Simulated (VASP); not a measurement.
Calculation: PBE GGA, VASP's PBE PAW potentials (set 64) (plane waves; VASP).

Input for VASP

INCAR:
```
SYSTEM = PbS
PREC = Accurate
ENCUT = 480
EDIFF = 1E-7
NELM = 100
ALGO = Normal
LREAL = .FALSE.
LASPH = .TRUE.
ISMEAR = 0
SIGMA = 0.05
GGA = PE
LMAXMIX = 4
LWAVE = .FALSE.
LCHARG = .FALSE.
ISIF = 2
IBRION = 2
NSW = 30
EDIFFG = -0.01
```

### KPOINTS
```
Automatic
0
Gamma
  8 8 8
```

File POSCAR:
```
PbS
1.0
  0.0450286036   3.0019069076   3.0019069076
  3.0469355112   0.0000000000   3.0469355112
  3.0019069076   3.0019069076   0.0450286036
Pb S
1 1
Cart
  0.0000000000   0.0000000000   0.0000000000
  3.0469355112   3.0019069076   3.0469355112
```

POTCAR, in this order: Pb_d S (PBE.64 set). Program: vasp_std.

The run wrote:

File OSZICAR:
```
       N       E                     dE             d eps       ncg     rms          rms(c)
DAV:   1     0.154697141656E+03    0.15470E+03   -0.94009E+03  2680   0.139E+03
DAV:   2     0.348998333790E+01   -0.15121E+03   -0.14741E+03  2864   0.344E+02
DAV:   3    -0.896544014829E+01   -0.12455E+02   -0.12275E+02  3470   0.103E+02
DAV:   4    -0.927172122543E+01   -0.30628E+00   -0.30610E+00  2982   0.195E+01
DAV:   5    -0.928317990939E+01   -0.11459E-01   -0.11458E-01  3770   0.357E+00    0.438E+00
DAV:   6    -0.876168384592E+01    0.52150E+00   -0.16355E+00  3954   0.974E+00    0.311E+00
DAV:   7    -0.876328112033E+01   -0.15973E-02   -0.15213E-01  2832   0.221E+00    0.181E+00
DAV:   8    -0.876704505344E+01   -0.37639E-02   -0.16863E-02  2918   0.164E+00    0.298E-01
DAV:   9    -0.876659070715E+01    0.45435E-03   -0.35235E-03  4164   0.587E-01    0.950E-02
DAV:  10    -0.876680692906E+01   -0.21622E-03   -0.38941E-04  2786   0.129E-01    0.573E-02
DAV:  11    -0.876681300570E+01   -0.60766E-05   -0.65947E-05  3306   0.999E-02    0.135E-02
DAV:  12    -0.876681412525E+01   -0.11196E-05   -0.41825E-06  3302   0.219E-02    0.329E-03
DAV:  13    -0.876681414910E+01   -0.23844E-07   -0.17347E-07  2538   0.545E-03
   1 F= -.87668141E+01 E0= -.87668141E+01  d E =-.876681E+01
```

OUTCAR:
```
------------------------ aborting loop because EDIFF is reached ----------------------------------------
  FORCE on cell =-STRESS in cart. coord.  units (eV):
  Direction    XX          YY          ZZ          XY          YZ          ZX
  --------------------------------------------------------------------------------------
  Total        0.0278453      0.0202216      0.0278453      0.0000000      0.0000000     -0.2036394
  in kB        0.8247803      0.5989654      0.8247803      0.0000000      0.0000000     -6.0318210
  external PRESSURE =       0.7495086 kB  Pullay stress =       0.0000000 kB
  volume of cell :       54.09
      direct lattice vectors                 reciprocal lattice vectors
     0.045028604  3.001906908  3.001906908    -0.169097253  0.166560795  0.169097253
     3.046935511  0.000000000  3.046935511     0.164099305 -0.166560795  0.164099305
     3.001906908  3.001906908  0.045028604     0.169097253  0.166560795 -0.169097253
  FREE ENERGIE OF THE ION-ELECTRON SYSTEM (eV)
  ---------------------------------------------------
  free  energy   TOTEN  =        -8.7668141491 eV

  energy  without entropy=       -8.7668141483  energy(sigma->0) =       -8.76681415

 reached required accuracy - stopping structural energy minimisation
```
(Selected blocks of OUTCAR.)

The compound is PbS in the rock salt structure. This cell was strained or had an atom moved on purpose.
